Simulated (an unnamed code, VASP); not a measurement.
## Two plane-wave programs on RbZn2

Contents of INCAR:

```
  ALGO = Normal
  EDIFF = 1E-6
  EDIFFG = -0.04
  ENCUT = 600
  GGA = PE
  IBRION = 2
  ISIF = 3
  ISMEAR = 0
  LASPH = T
  LCHARG = F
  LREAL = F
  LWAVE = F
  NELM = 100
  NSW = 90
  PREC = Accurate
  SIGMA = 0.1
```

File KPOINTS:

```
k-points
0
Gamma
  4 4 4
```

Contents of POSCAR:

```
RbZn2
1.0
    4.3777219487      0.0000000000      0.0000000000
    0.0000000000      4.3777219487      0.0000000000
    0.0000000000      0.0000000000      6.6795351677
Rb Zn
2 4
Direct
    0.0000000000      0.5000000000      0.7000000000
    0.5000000000      0.0000000000      0.3000000000
    0.0000000000      0.0000000000      0.0000000000
    0.5000000000      0.5000000000      0.0000000000
    0.0000000000      0.5000000000      0.2700000000
    0.5000000000      0.0000000000      0.7300000000
```

Input for the unnamed code:

```yaml
crystal:
  lattice:
    - [4.3777219487, 0.0, 0.0]
    - [0.0, 4.3777219487, 0.0]
    - [0.0, 0.0, 6.6795351677]
  atoms:
    - { symbol: Rb, position: [0.0, 0.5, 0.7] }
    - { symbol: Rb, position: [0.5, 0.0, 0.3] }
    - { symbol: Zn, position: [0.0, 0.0, 0.0] }
    - { symbol: Zn, position: [0.5, 0.5, 0.0] }
    - { symbol: Zn, position: [0.0, 0.5, 0.27] }
    - { symbol: Zn, position: [0.5, 0.0, 0.73] }
basis:
  ecutwfc: 420
kpoints:
  mp_grid: { grid: [4, 4, 4] }
hamiltonian:
  xc: pbe
scf:
  occupations: { method: gaussian, width: 0.1 }
  lower_state_search: "off"
output:
  forces: true
  stress: true
  eigenvalues: true
relax:
  adjacent_minimum: "off"
  f_tol: 0.04
  max_steps: 70
  cell: { stress_tol: 0.4 }
```

Alike in both runs: task relaxation of cell and atoms; functional PBE; k mesh 4 × 4 × 4; occupations gaussian, width 0.1 eV; no spin polarisation.

```csv
,VASP,unnamed code
version,VASP 6.6.1,unnamed code
potentials or method,"VASP PAW PBE potentials, release 64 (Rb_sv, Zn)","scalar-relativistic, plane waves, PAW"
plane-wave cutoff (eV),600,420
valence electrons in the cell,66,66
```

|  | VASP | unnamed code | unnamed code less VASP |
| --- | --- | --- | --- |
| gap on the k mesh at the Fermi level, each at its own relaxed structure (eV) | none | none | - |
| relaxed volume (Å³/atom) | 31.27 | 32.08 | +0.808 |
| relaxed cell length with the largest relative difference (Å) | 4.786 | 4.838 | +0.0520 |
| energy change over the relaxation (meV/atom) | -629 | -629 | +0.7 |

A gap of «none» marks a metal or a gap that the smearing closes.

Caveats: the volume moved by over 15 % (VASP).

Cost of the runs:

|  | unnamed code | VASP |
| --- | --- | --- |
| wall time | 69 s | not given |
| run on | 1 thread | 1 core |
| processor | Intel Xeon 6975P-C (Granite Rapids) | Intel Xeon 6975P-C (Granite Rapids) |
| launch command | `dft run input.yaml --threads 1 --pin off --max-ram 2560MiB --backend cpu --events-out ev --progress --plain --runs-dir out` | `mpirun -np 1 vasp_std > vasp.out` |

Each time is that of a single run on a host shared with other jobs, which can slow it. The unnamed code's time covers its whole relaxation, of 14 steps. The unnamed code was a development build.
